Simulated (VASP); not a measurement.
# Janus MoSSe monolayer and its bilayer, part 3 of 5

Aim: relax Janus MoSSe monolayer, place its levels against the vacuum, then find how two sheets stack and bind.

VASP 6.6.1, plane waves and PAW; the level of theory is named at each step.

So far. Step 6 (The slab in a field, field 0.1): Energy at zero smearing: -21.84711 eV.

## (7) With spin-orbit coupling

This step: PBE with D3(BJ), spin-orbit coupling, no spin polarisation; plane waves and PAW (Mo, S, Se) (VASP 6.6.1).

For heavy elements spin-orbit coupling shifts the highest filled levels.

INCAR reads:

```
SYSTEM = MoSeS
PREC = Normal
ENCUT = 350
EDIFF = 1E-06
NELM = 120
ISMEAR = 0
SIGMA = 0.03
LREAL = .FALSE.
ALGO = Fast
GGA = PE
IVDW = 12
LNONCOLLINEAR = .TRUE.
MAGMOM = 0 0 0 0 0 0 0 0 0
NBANDS = 30
GGA_COMPAT = .FALSE.
LASPH = .TRUE.
LSORBIT = .TRUE.
LMAXMIX = 4
LWAVE = .FALSE.
LCHARG = .FALSE.
KPAR = 4
IDIPOL = 3
LDIPOL = .TRUE.
DIPOL = 0.5 0.5 0.5
```

POSCAR reads:

```
MoSeS
1.0
    3.2137633505      0.0000000000      0.0000000000
   -1.6068816753      2.7832007033      0.0000000000
    0.0000000000      0.0000000000     22.0000000000
Mo S Se
1 1 1
Direct
    0.3333333333      0.6666666667      0.4973448725
    0.6666666667      0.3333333333      0.4275546304
    0.6666666667      0.3333333333      0.5751004972
```

KPOINTS reads:

```
Automatic mesh
0
Gamma
12 12 1
0 0 0
```

KPOINTS_OPT reads:

```
Line mode
14
Line-mode
Reciprocal
  0.00000000   0.00000000   0.00000000 GAMMA
  0.50000000   0.00000000   0.00000000 M

  0.50000000   0.00000000   0.00000000 M
  0.33333333   0.33333333   0.00000000 K

  0.33333333   0.33333333   0.00000000 K
  0.00000000   0.00000000   0.00000000 GAMMA
```

The projector-augmented-wave data sets are Mo, S and Se (PBE family, release 64).

Launch:

```
$ mpirun -np 4 vasp_ncl
```

What it wrote:

```text
[... set-up lines as in an earlier step ...]
 entering main loop
       N       E                     dE             d eps       ncg     rms          rms(c)
DAV:   1     0.115023604522E+03    0.11502E+03   -0.49714E+03  1884   0.650E+02
DAV:   2    -0.802064585390E+01   -0.12304E+03   -0.11655E+03  2852   0.165E+02
DAV:   3    -0.218753423725E+02   -0.13855E+02   -0.13687E+02  2482   0.630E+01
DAV:   4    -0.221901337521E+02   -0.31479E+00   -0.31348E+00  2288   0.113E+01
DAV:   5    -0.221979982257E+02   -0.78645E-02   -0.78605E-02  2412   0.172E+00    0.225E+01
RMM:   6    -0.212314475729E+02    0.96655E+00   -0.34482E+00  2055   0.991E+00    0.745E+00
RMM:   7    -0.210346049897E+02    0.19684E+00   -0.99202E-01  2040   0.586E+00    0.648E+00
RMM:   8    -0.208908972175E+02    0.14371E+00   -0.53915E-01  2074   0.432E+00    0.109E+00
RMM:   9    -0.208846753028E+02    0.62219E-02   -0.66191E-02  2284   0.190E+00    0.362E-01
RMM:  10    -0.208821036086E+02    0.25717E-02   -0.10244E-02  2179   0.651E-01    0.194E-01
RMM:  11    -0.208814506649E+02    0.65294E-03   -0.22743E-03  2288   0.309E-01    0.131E-01
RMM:  12    -0.208814616654E+02   -0.11001E-04   -0.76753E-04  2480   0.151E-01    0.627E-02
RMM:  13    -0.208815479602E+02   -0.86295E-04   -0.20767E-04  2320   0.790E-02    0.268E-02
RMM:  14    -0.208816272374E+02   -0.79277E-04   -0.13723E-04  2296   0.605E-02    0.206E-02
RMM:  15    -0.208817317634E+02   -0.10453E-03   -0.92703E-05  2239   0.486E-02    0.168E-02
RMM:  16    -0.208818982978E+02   -0.16653E-03   -0.12777E-04  2364   0.440E-02    0.153E-02
RMM:  17    -0.208819209206E+02   -0.22623E-04   -0.11467E-05  2214   0.220E-02    0.917E-03
RMM:  18    -0.208819866605E+02   -0.65740E-04   -0.90566E-06  2303   0.141E-02    0.352E-03
RMM:  19    -0.208820261398E+02   -0.39479E-04   -0.32965E-06  2204   0.911E-03    0.406E-03
RMM:  20    -0.208820445805E+02   -0.18441E-04   -0.16278E-06  2023   0.631E-03    0.172E-03
RMM:  21    -0.208820506257E+02   -0.60452E-05   -0.31518E-07  1609   0.345E-03    0.130E-03
RMM:  22    -0.208820527547E+02   -0.21290E-05   -0.23519E-07  1537   0.244E-03    0.414E-04
RMM:  23    -0.208820535073E+02   -0.75255E-06   -0.13504E-07  1217   0.173E-03
   1 F= -.21885047E+02 E0= -.21885047E+02  d E =-.620619E-11  mag=    -0.0000     0.0000    -0.0000
 Start KPOINTS_OPT (optional k-point list driver)
k-point batch [1-31\42]
       N       E                     dE             ncg
DAV:   1    -0.815279860375E+02   -0.13234E+05     1884
DAV:   2    -0.382958996940E+04   -0.37481E+04     2826
DAV:   3    -0.423194327653E+04   -0.40235E+03     2468
DAV:   4    -0.424055208450E+04   -0.86088E+01     2258
DAV:   5    -0.424074559739E+04   -0.19351E+00     2374
DAV:   6    -0.424075266963E+04   -0.70722E-02     2394
DAV:   7    -0.424075294870E+04   -0.27907E-03     2458
DAV:   8    -0.424075296206E+04   -0.13359E-04     2296
DAV:   9    -0.424075296251E+04   -0.45057E-06     1552
k-point batch [32-42\42]
       N       E                     dE             ncg
DAV:   1     0.112347996171E+05   -0.23683E+04      676
DAV:   2     0.100552052727E+05   -0.11796E+04     1004
DAV:   3     0.989951810625E+04   -0.15569E+03      852
DAV:   4     0.989516476364E+04   -0.43533E+01      860
DAV:   5     0.989505328091E+04   -0.11148E+00      828
DAV:   6     0.989504906511E+04   -0.42158E-02      882
DAV:   7     0.989504893051E+04   -0.13460E-03      888
DAV:   8     0.989504892456E+04   -0.59483E-05      830
DAV:   9     0.989504892435E+04   -0.21035E-06      554
```

The job ended after 41 s (4 MPI ranks of AMD EPYC 9R45, shared host; peak memory 1.9 GiB; 2.7 min of CPU time).

From OUTCAR (step 7):

```text
   k-points           NKPTS =     31   k-points in BZ     NKDIM =     31   number of bands    NBANDS=     30

   NELECT =      18.0000    total number of electrons

 dipolmoment           0.000000      0.000000     -0.037307 electrons x Angstroem

 E-fermi :  -2.3760

 k-point     1 :       0.0000    0.0000    0.0000
  band No.  band energies     occupation
    ...
     14      -3.7843      1.00000
     15      -3.6542      1.00000
     16      -3.6542      1.00000
     17      -2.6959      1.00000
     18      -2.6959      1.00000
     19       0.2713      0.00000
     20       0.2713      0.00000
     21       0.3604      0.00000
     22       0.3604      0.00000
     23       0.5591      0.00000
    ...

 Edisp (eV)   -1.00299

  Total      -0.00542    -0.00542    -0.05771     0.00000    -0.00000     0.00000
  in kB      -0.04413    -0.04413    -0.46984     0.00000    -0.00000     0.00000
  external pressure =       -0.19 kB  Pullay stress =        0.00 kB

 POSITION                                       TOTAL-FORCE (eV/Angst)
 -----------------------------------------------------------------------------------
     -0.00000      1.85547     10.94159        -0.000000      0.000000     -0.004206
      1.60688      0.92773      9.40620        -0.000000     -0.000000     -0.000419
      1.60688      0.92773     12.65221         0.000000     -0.000000      0.004625
 -----------------------------------------------------------------------------------
    total drift:                               -0.000000      0.000000     -0.000088

  FREE ENERGIE OF THE ION-ELECTRON SYSTEM (eV)
  ---------------------------------------------------
  free  energy   TOTEN  =       -21.8850473898 eV

  energy  without entropy=      -21.8850473898  energy(sigma->0) =      -21.88504739

 vacuum level on the upper side and lower side of the slab         2.494         3.250

 Spin-Orbit-Coupling matrix elements
 Ion:    1  E_soc:     -0.0287929
 Ion:    2  E_soc:     -0.0022358
 Ion:    3  E_soc:     -0.0403047

[... 6 parts as in an earlier step ...]

[... 9 further parts left out ...]
```

This step gave:

```
electronic cycles                 : 23
free energy (TOTEN)               : -21.89 eV
Fermi energy                      : -2.376 eV
least gap on mesh and path        : 1.581 eV
least direct gap on mesh and path : 1.581 eV
dipole moment                     : 0, 0, -0.03731 e·Å
```

On-site spin-orbit energy by atom:

| atom | on-site spin-orbit energy (eV) |
| --- | --- |
| Mo1 | -0.0288 |
| S2 | -0.0022 |
| Se3 | -0.0403 |

Electronic bands along the path, in eV, zero at the valence-band top; v1 is the highest filled band, c1 the lowest empty one:

| point | v4 | v3 | v2 | v1 | c1 | c2 | c3 | c4 |
| --- | --- | --- | --- | --- | --- | --- | --- | --- |
| Γ | -1.16 | -1.16 | -0.20 | -0.20 | 2.77 | 2.77 | 2.86 | 2.86 |
| 0.54 of the way | -1.37 | -1.34 | -0.88 | -0.87 | 1.82 | 1.85 | 2.24 | 2.25 |
| M | -0.78 | -0.78 | -0.69 | -0.69 | 2.06 | 2.06 | 2.47 | 2.47 |
| 0.54 of the way | -2.04 | -2.03 | -0.36 | -0.23 | 1.91 | 1.95 | 2.74 | 2.85 |
| K | -2.27 | -2.25 | -0.17 | 0.00 | 1.58 | 1.59 | 2.68 | 2.70 |
| 0.54 of the way | -1.28 | -1.15 | -0.68 | -0.63 | 1.64 | 1.65 | 2.25 | 2.30 |
| Γ | -1.16 | -1.16 | -0.20 | -0.20 | 2.77 | 2.77 | 2.86 | 2.86 |

The path shows a direct gap of 1.58 eV (valence top at K, conduction bottom at K).

## (8) A rigid stacking

This step: PBE with D3(BJ), no spin polarisation; plane waves and PAW (Mo, S, Se) (VASP 6.6.1).

System of this step: bilayer of Janus MoSSe monolayer. The cell holds 6 atoms: 2 Mo, 2 S and 2 Se. Cell: a = 3.214 Å, b = 3.214 Å, c = 26.592 Å, α = 90.0°, β = 90.0°, γ = 120.0°. upper sheet same orientation, shifted by (0.00, 0.00). Vacuum lies along c.

Two rigid sheets are set at a typed distance in several high-symmetry stackings, to find where to start. The upper sheet is shifted or turned in the plane and never flipped over.

INCAR reads:

```
SYSTEM = MoSeS
PREC = Normal
ENCUT = 350
EDIFF = 1E-05
NELM = 120
ISMEAR = 0
SIGMA = 0.03
LREAL = .FALSE.
ALGO = Fast
GGA = PE
IVDW = 12
NBANDS = 24
LASPH = .TRUE.
LORBIT = 11
LWAVE = .FALSE.
LCHARG = .FALSE.
KPAR = 4
IDIPOL = 3
LDIPOL = .TRUE.
DIPOL = 0.5 0.5 0.499
```

POSCAR reads:

```
MoSeS
1.0
    3.2137633505      0.0000000000      0.0000000000
   -1.6068816753      2.7832007033      0.0000000000
    0.0000000000      0.0000000000     26.5920181392
Mo S Se
2 2 2
Direct
    0.3333333300      0.6666666700      0.3773833700
    0.3333333300      0.6666666700      0.6160267500
    0.6666666700      0.3333333300      0.3196447900
    0.6666666700      0.3333333300      0.5582881700
    0.6666666700      0.3333333300      0.4417118300
    0.6666666700      0.3333333300      0.6803552100
```

KPOINTS is that of step 7.

Launch:

```
$ mpirun -np 4 vasp_std
```

What it wrote:

```text
[banner, memory and clock lines left out]
running    4 mpi-ranks, on    1 nodes
 distrk:  each k-point on    1 cores,    4 groups
 distr:  one band on    1 cores,    1 groups

 POSCAR found type information on POSCAR MoS Se
 POSCAR found :  3 types and       6 ions
 LDA part: xc-table for (Slater+PW92), standard interpolation
 POSCAR, INCAR and KPOINTS ok, starting setup
 FFT: planning ... GRIDC
 FFT: planning ... GRID_SOFT
 FFT: planning ... GRID
 WAVECAR not read
 entering main loop
       N       E                     dE             d eps       ncg     rms          rms(c)
DAV:   1     0.214288233860E+03    0.21429E+03   -0.11333E+04   912   0.872E+02
DAV:   2    -0.227151865394E+02   -0.23700E+03   -0.23049E+03  1360   0.211E+02
DAV:   3    -0.435341514227E+02   -0.20819E+02   -0.20627E+02  1192   0.720E+01
DAV:   4    -0.440760836538E+02   -0.54193E+00   -0.54042E+00  1336   0.128E+01
DAV:   5    -0.440884084290E+02   -0.12325E-01   -0.12316E-01  1144   0.188E+00    0.316E+01
RMM:   6    -0.420379932609E+02    0.20504E+01   -0.11764E+01   963   0.143E+01    0.102E+01
RMM:   7    -0.415881793273E+02    0.44981E+00   -0.27979E+00   931   0.831E+00    0.800E+00
RMM:   8    -0.414675416196E+02    0.12064E+00   -0.11886E+00   973   0.562E+00    0.156E+00
RMM:   9    -0.414757102517E+02   -0.81686E-02   -0.25169E-01  1137   0.258E+00    0.701E-01
RMM:  10    -0.414731913966E+02    0.25189E-02   -0.44773E-02  1242   0.920E-01    0.322E-01
RMM:  11    -0.414722726981E+02    0.91870E-03   -0.87782E-03  1171   0.452E-01    0.181E-01
RMM:  12    -0.414721895293E+02    0.83169E-04   -0.26597E-03  1243   0.237E-01    0.918E-02
RMM:  13    -0.414722734756E+02   -0.83946E-04   -0.67082E-04  1364   0.107E-01    0.536E-02
RMM:  14    -0.414723472437E+02   -0.73768E-04   -0.11388E-04  1135   0.471E-02    0.222E-02
RMM:  15    -0.414724320999E+02   -0.84856E-04   -0.87983E-05  1104   0.406E-02    0.144E-02
RMM:  16    -0.414725294736E+02   -0.97374E-04   -0.94877E-05  1055   0.419E-02    0.220E-02
RMM:  17    -0.414726002390E+02   -0.70765E-04   -0.34821E-05   880   0.236E-02    0.142E-02
RMM:  18    -0.414726136358E+02   -0.13397E-04   -0.12253E-05   718   0.166E-02    0.455E-03
RMM:  19    -0.414726402553E+02   -0.26619E-04   -0.65739E-06   714   0.109E-02    0.490E-03
RMM:  20    -0.414726469830E+02   -0.67277E-05   -0.20877E-06   578   0.642E-03
   1 F= -.43807404E+02 E0= -.43807404E+02  d E =-.878383E-12
```

Wall time 9 s (4 MPI ranks); peak memory 0.8 GiB.

OUTCAR, selected parts (step 8):

```text
   k-points           NKPTS =     19   k-points in BZ     NKDIM =     19   number of bands    NBANDS=     24

   ENCUT  =  350.0 eV  25.72 Ry    5.07 a.u.   4.90  4.90 40.56*2*pi/ulx,y,z

   NELECT =      36.0000    total number of electrons

 dipolmoment           0.000000      0.000000     -0.065085 electrons x Angstroem

 E-fermi :   0.0019

 k-point     1 :       0.0000    0.0000    0.0000
  band No.  band energies     occupation
    ...
     14      -2.0388      2.00000
     15      -1.4595      2.00000
     16      -1.4595      2.00000
     17      -0.7932      2.00000
     18      -0.1279      2.00000
     19       1.9527      0.00000
     20       1.9532      0.00000
     21       2.3337      0.00000
     22       2.5785      0.00000
     23       2.5915      0.00000
    ...

 Edisp (eV)   -2.33476

  Total      -0.13667    -0.13667     1.45442     0.00000     0.00000    -0.00000
  in kB      -0.92059    -0.92059     9.79694     0.00000     0.00000    -0.00000
  external pressure =        2.65 kB  Pullay stress =        0.00 kB

 POSITION                                       TOTAL-FORCE (eV/Angst)
 -----------------------------------------------------------------------------------
     -0.00000      1.85547     10.03539        -0.000000      0.000000     -0.067339
     -0.00000      1.85547     16.38139        -0.000000      0.000000     -0.000604
      1.60688      0.92773      8.50000        -0.000000     -0.000000      0.004778
      1.60688      0.92773     14.84601         0.000000      0.000000      0.473566
      1.60688      0.92773     11.74601        -0.000000      0.000000     -0.413999
      1.60688      0.92773     18.09202         0.000000      0.000000      0.003597
 -----------------------------------------------------------------------------------
    total drift:                               -0.000023      0.000022      0.000889

  FREE ENERGIE OF THE ION-ELECTRON SYSTEM (eV)
  ---------------------------------------------------
  free  energy   TOTEN  =       -43.8074040804 eV

  energy  without entropy=      -43.8074040804  energy(sigma->0) =      -43.80740408

 vacuum level on the upper side and lower side of the slab         3.995         5.321

[... 1 part as in an earlier step ...]

[... 14 further parts left out ...]
```

Numbers from this step:

```yaml
electronic_cycles: 20
electrons: 36
free_energy_toten: -43.81 eV
fermi_energy: 0.0019 eV
dipole_moment: 0, 0, -0.06509 e·Å
gap_on_the_k_mesh: 0.8803 eV
least_direct_gap_on_the_k_mesh: 1.103 eV
```

Force by atom:

| atom | x (eV/Å) | y (eV/Å) | z (eV/Å) | size |
| --- | --- | --- | --- | --- |
| Mo1 | 0.000 | 0.000 | -0.067 | 0.067 |
| Mo2 | 0.000 | 0.000 | -0.001 | 0.001 |
| S3 | 0.000 | 0.000 | 0.005 | 0.005 |
| S4 | 0.000 | 0.000 | 0.474 | 0.474 |
| Se5 | 0.000 | 0.000 | -0.414 | 0.414 |
| Se6 | 0.000 | 0.000 | 0.004 | 0.004 |

Energy at zero smearing: -43.80740 eV.

## (9) A rigid stacking

INCAR is that of step 8.

POSCAR reads:

```
MoSeS
1.0
    3.2137633505      0.0000000000      0.0000000000
   -1.6068816753      2.7832007033      0.0000000000
    0.0000000000      0.0000000000     26.5920181392
Mo S Se
2 2 2
Direct
    0.3333333300      0.6666666700      0.3773833700
    0.6666666700      0.3333333300      0.6160267500
    0.6666666700      0.3333333300      0.3196447900
    0.0000000000      1.0000000000      0.5582881700
    0.6666666700      0.3333333300      0.4417118300
    0.0000000000      1.0000000000      0.6803552100
```

KPOINTS is that of step 8.

Launch:

```
$ mpirun -np 4 vasp_std
```

What it wrote:

```text
[... set-up lines as in an earlier step ...]
 entering main loop
       N       E                     dE             d eps       ncg     rms          rms(c)
DAV:   1     0.214493753905E+03    0.21449E+03   -0.11337E+04   912   0.872E+02
DAV:   2    -0.219779001518E+02   -0.23647E+03   -0.22948E+03  1344   0.210E+02
DAV:   3    -0.436649909502E+02   -0.21687E+02   -0.21471E+02  1216   0.725E+01
DAV:   4    -0.442396014460E+02   -0.57461E+00   -0.57187E+00  1248   0.132E+01
[...]
RMM:  14    -0.416481814109E+02   -0.68605E-04   -0.69148E-05  1028   0.331E-02    0.304E-02
RMM:  15    -0.416483042229E+02   -0.12281E-03   -0.13034E-04  1103   0.428E-02    0.384E-02
RMM:  16    -0.416483127218E+02   -0.84989E-05   -0.20711E-05   798   0.190E-02
   1 F= -.43984861E+02 E0= -.43984861E+02  d E =-.644269E-12
```

Wall time 8.2 s (4 MPI ranks); peak memory 0.79 GiB; 30 s of CPU time.

Parts of OUTCAR (step 9):

```text
 Edisp (eV)   -2.33655

  Total      -0.14809    -0.14809    -0.47922     0.00000     0.00000     0.00000
  in kB      -0.99752    -0.99752    -3.22803     0.00000     0.00000     0.00000
  external pressure =       -1.74 kB  Pullay stress =        0.00 kB

 POSITION                                       TOTAL-FORCE (eV/Angst)
 -----------------------------------------------------------------------------------
     -0.00000      1.85547     10.03539         0.000000     -0.000000      0.049342
      1.60688      0.92773     16.38139         0.000000      0.000000     -0.029331
      1.60688      0.92773      8.50000        -0.000000      0.000000      0.005219
      0.00000      0.00000     14.84601        -0.000000      0.000000     -0.007955
      1.60688      0.92773     11.74601         0.000000      0.000000      0.002063
      0.00000      0.00000     18.09202         0.000000      0.000000     -0.019337
 -----------------------------------------------------------------------------------
    total drift:                               -0.000009      0.000013      0.004511

  FREE ENERGIE OF THE ION-ELECTRON SYSTEM (eV)
  ---------------------------------------------------
  free  energy   TOTEN  =       -43.9848609157 eV

  energy  without entropy=      -43.9848609157  energy(sigma->0) =      -43.98486092

[... 2 parts as in an earlier step ...]

[... 1 further part left out ...]
[key lines of the parts left out:]
E-fermi :  -0.0957
```

Energy at zero smearing: -43.98486 eV.

## (10) A rigid stacking

INCAR is that of step 9.

POSCAR reads:

```
MoSeS
1.0
    3.2137633505      0.0000000000      0.0000000000
   -1.6068816753      2.7832007033      0.0000000000
    0.0000000000      0.0000000000     26.5920181392
Mo S Se
2 2 2
Direct
    0.3333333300      0.6666666700      0.3773833700
    1.0000000000      0.0000000000      0.6160267500
    0.6666666700      0.3333333300      0.3196447900
    0.3333333300      0.6666666700      0.5582881700
    0.6666666700      0.3333333300      0.4417118300
    0.3333333300      0.6666666700      0.6803552100
```

KPOINTS is that of step 9.

Launch:

```
$ mpirun -np 4 vasp_std
```

What it wrote:

```text
[... set-up lines as in an earlier step ...]
 entering main loop
       N       E                     dE             d eps       ncg     rms          rms(c)
DAV:   1     0.214139944664E+03    0.21414E+03   -0.11333E+04   912   0.872E+02
DAV:   2    -0.227679000174E+02   -0.23691E+03   -0.23075E+03  1392   0.210E+02
DAV:   3    -0.437131829253E+02   -0.20945E+02   -0.20761E+02  1208   0.715E+01
DAV:   4    -0.442434766124E+02   -0.53029E+00   -0.52842E+00  1288   0.126E+01
[...]
RMM:  20    -0.416553647721E+02   -0.12692E-04   -0.22817E-06   578   0.648E-03    0.495E-03
RMM:  21    -0.416553751921E+02   -0.10420E-04   -0.23801E-06   607   0.656E-03    0.517E-03
RMM:  22    -0.416553790068E+02   -0.38148E-05   -0.36430E-07   357   0.393E-03
   1 F= -.43992127E+02 E0= -.43992127E+02  d E =-.427560E-14
```

The job ended after 10 s (4 MPI ranks; peak memory 0.81 GiB; 38 s of CPU time).

OUTCAR, selected parts (step 10):

```text
 Edisp (eV)   -2.33675

  Total      -0.15780    -0.15780    -0.57779     0.00000     0.00000     0.00000
  in kB      -1.06293    -1.06293    -3.89197     0.00000     0.00000     0.00000
  external pressure =       -2.01 kB  Pullay stress =        0.00 kB

 POSITION                                       TOTAL-FORCE (eV/Angst)
 -----------------------------------------------------------------------------------
     -0.00000      1.85547     10.03539        -0.000000      0.000000      0.027211
      0.00000      0.00000     16.38139        -0.000000      0.000000     -0.053578
      1.60688      0.92773      8.50000        -0.000000      0.000000      0.013957
     -0.00000      1.85547     14.84601         0.000000     -0.000000     -0.012336
      1.60688      0.92773     11.74601        -0.000000      0.000000      0.033315
     -0.00000      1.85547     18.09202        -0.000000     -0.000000     -0.008569
 -----------------------------------------------------------------------------------
    total drift:                                0.000005      0.000003     -0.001053

  FREE ENERGIE OF THE ION-ELECTRON SYSTEM (eV)
  ---------------------------------------------------
  free  energy   TOTEN  =       -43.9921268003 eV

  energy  without entropy=      -43.9921268003  energy(sigma->0) =      -43.99212680

[... 2 parts as in an earlier step ...]

[... 1 further part left out ...]
[key lines of the parts left out:]
E-fermi :  -0.0893
```

Energy at zero smearing: -43.99213 eV.

(Continued in part 4 of 5.)

[Lines on the potential files, build, host, timing and source positions are cut from VASP's logs without a mark.]

[Logs are printed without paths, hosts, clocks, repeated set-up lines and the standing remarks that a program may print on its own settings, such as how far it seeks lower states.]

[Hosts, paths, dates, database ids (printed as entryN), source tags and the programs' standing remarks are cut or masked in the printed files.]

[Runs that stopped without an error message from VASP are left out.]

[In band tables of VASP the shares of atoms and orbitals are scaled to a sum of 1 inside the atoms' spheres.]

[VASP counts the dipole in electrons times Å, so a positive number points the physical dipole along −c.]
